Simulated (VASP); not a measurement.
Here is the system:

```
CELL_PARAMETERS angstrom
      0.00000     2.79853     2.91047
      2.79853     0.00000     2.91047
      2.79853     2.79853     0.00000
ATOMIC_POSITIONS crystal
  Ag 0.00000 0.00000 0.00000
  Cl 0.50000 0.50000 0.50000
```

All values below come from PBE GGA, VASP's PBE PAW potentials (set 64) (plane waves; VASP). Run with 480 eV cut-off, 8×8×8 Γ-centred mesh, Gaussian smearing of 0.050 eV, potentials Ag Cl.

Question: Give the stress tensor in GPa (positive for a compressed cell).

Answer: 
```
-1.11   0.00   0.00
 0.00  -1.11   0.00
 0.00   0.00  -1.42
```
The pressure is its mean diagonal, -1.21 GPa.

The compound is AgCl in the rock salt structure. This cell was strained or had an atom moved on purpose.
